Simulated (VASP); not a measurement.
Consider the following.

```xyz
4
Lattice="3.6212 0.0000 0.0000 -1.8106 3.1361 0.0000 0.0000 0.0000 11.6513" Properties=species:S:1:pos:R:3 pbc="T T T"
Y      0.0347    -0.0446     0.0805
Y      0.0412     0.0321     5.8393
Y      0.0144     2.0402     2.7537
Y      1.7203     1.1084     8.8034
```

All values below come from PBE GGA, VASP's PBE PAW potentials (set 64) (plane waves; VASP). Settings: 300 eV cut-off, 6×6×2 Γ-centred mesh, Fermi-Dirac smearing of 0.10 eV, potentials Y_sv.

At this cut-off the stress carries a Pulay error, which pulls relaxed volumes low.

Q: Give the force on each atom (eV/Å).

A: 
| atom | Fx | Fy | Fz |
|---|---|---|---|
| Y1 | -0.062 | 0.040 | -0.512 |
| Y2 | -0.075 | -0.017 | -0.105 |
| Y3 | 0.022 | 0.037 | 0.736 |
| Y4 | 0.115 | -0.061 | -0.119 |

Q: Give the stress tensor in GPa (positive for a compressed cell).

A: 
```
-0.92   0.14   0.08
 0.14  -0.64   0.02
 0.08   0.02  -0.44
```
The pressure is its mean diagonal, -0.67 GPa.

The structure was generated: Y was put into an ordered model structure, which need not be its known phase. The cell was not relaxed at this level, atoms are displaced from their ideal sites. The k-mesh is coarse (spacing up to 0.33 per Å, 2π included), so the numbers may not be converged in it.
